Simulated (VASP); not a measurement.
Calculation: PBE GGA, VASP's PBE PAW potentials (set 64) (plane waves; VASP).

VASP ran on this input.

### INCAR
```
! general
SYSTEM =EuS
PREC   =Accurate
ENCUT  =520
LREAL  =.FALSE.
LASPH  =.TRUE.
ICHARG =11

! electronic loop
EDIFF  =1E-6
NELM   =100
ALGO   =Normal
LMAXMIX=6

! smearing
ISMEAR =0
SIGMA  =0.05

! functional
GGA    =PE

! output
LWAVE  =.FALSE.
LCHARG =.FALSE.
```

KPOINTS:
```
k-points along high-symmetry lines
15
Line-mode
Reciprocal
  0.000000   0.000000   0.000000 ! GAMMA
  0.500000   0.000000   0.500000 ! X

  0.500000   0.000000   0.500000 ! X
  0.625000   0.250000   0.625000 ! U

  0.375000   0.375000   0.750000 ! K
  0.000000   0.000000   0.000000 ! GAMMA

  0.000000   0.000000   0.000000 ! GAMMA
  0.500000   0.500000   0.500000 ! L

  0.500000   0.500000   0.500000 ! L
  0.500000   0.250000   0.750000 ! W

  0.500000   0.250000   0.750000 ! W
  0.500000   0.000000   0.500000 ! X
```

### POSCAR
```
EuS
1.0
  0.0000000000   2.9380081753   2.9380081753
  2.9380081753   0.0000000000   2.9380081753
  2.9380081753   2.9380081753   0.0000000000
Eu S
1 1
direct
  0.0000000000   0.0000000000   0.0000000000
  0.5000000000   0.5000000000   0.5000000000
```

POTCAR, in this order: Eu_2 S (PBE.64 set). Program: vasp_std. Read from the step before: CHGCAR.

The run wrote:

File OSZICAR:
```
       N       E                     dE             d eps       ncg     rms          rms(c)
DAV:   1     0.673148897435E+02    0.67315E+02   -0.60157E+03  2063   0.112E+03
DAV:   2    -0.255110397158E+01   -0.69866E+02   -0.65800E+02  2877   0.282E+02
DAV:   3    -0.905010246237E+01   -0.64990E+01   -0.58816E+01  3261   0.635E+01
DAV:   4    -0.921821049982E+01   -0.16811E+00   -0.16658E+00  3147   0.767E+00
DAV:   5    -0.922527418321E+01   -0.70637E-02   -0.70568E-02  3200   0.101E+00
DAV:   6    -0.922533703518E+01   -0.62852E-04   -0.62838E-04  3169   0.118E-01
DAV:   7    -0.922533957866E+01   -0.25435E-05   -0.25434E-05  3103   0.139E-02
DAV:   8    -0.922533958985E+01   -0.11183E-07   -0.11200E-07  2246   0.147E-03
   1 F= -.92253396E+01 E0= -.92253396E+01  d E =-.281092E-16
```

### OUTCAR
```
 val. band max:        1.9419877056   @ k =   0.0000   0.0000   0.0000

 cond. band min:       3.9530590771   @ k =   0.5000   0.0000   0.5000



 k-point     1 :       0.0000    0.0000    0.0000
  band No.  band energies     occupation
      1     -14.0875      2.00000
      2     -14.0875      2.00000
      3     -14.0875      2.00000
      4      -9.1208      2.00000
      5       1.9420      2.00000
      6       1.9420      2.00000
      7       1.9420      2.00000
      8       5.8833      0.00000
      9       6.0171      0.00000
     10       6.0171      0.00000
     11       6.0171      0.00000

 k-point     2 :       0.0357    0.0000    0.0357
  band No.  band energies     occupation
      1     -14.0953      2.00000
      2     -14.0891      2.00000
      3     -14.0891      2.00000
      4      -9.1031      2.00000
      5       1.8277      2.00000
      6       1.9270      2.00000
      7       1.9270      2.00000
      8       5.9634      0.00000
      9       5.9741      0.00000
     10       6.0754      0.00000
     11       6.0757      0.00000

 k-point     3 :       0.0714    0.0000    0.0714
  band No.  band energies     occupation
      1     -14.1176      2.00000
      2     -14.0941      2.00000
      3     -14.0941      2.00000
      4      -9.0523      2.00000
      5       1.5365      2.00000
      6       1.8853      2.00000
      7       1.8853      2.00000
      8       5.8529      0.00000
      9       6.1357      0.00000
     10       6.2463      0.00000
     11       6.2463      0.00000

 k-point     4 :       0.1071    0.0000    0.1071
  band No.  band energies     occupation
      1     -14.1514      2.00000
      2     -14.1020      2.00000
      3     -14.1020      2.00000
      4      -8.9761      2.00000
      5       1.1666      2.00000
      6       1.8257      2.00000
      7       1.8257      2.00000
      8       5.6726      0.00000
      9       6.3153      0.00000
     10       6.5181      0.00000
...
```

The 4f electrons are frozen in the core of the lanthanide potential, so 4f levels, which can set the real gap, and their magnetism are missing. The density is held fixed in this step, so its total energy and stress have no physical meaning.

The compound is EuS in the rock salt structure. It was relaxed first.
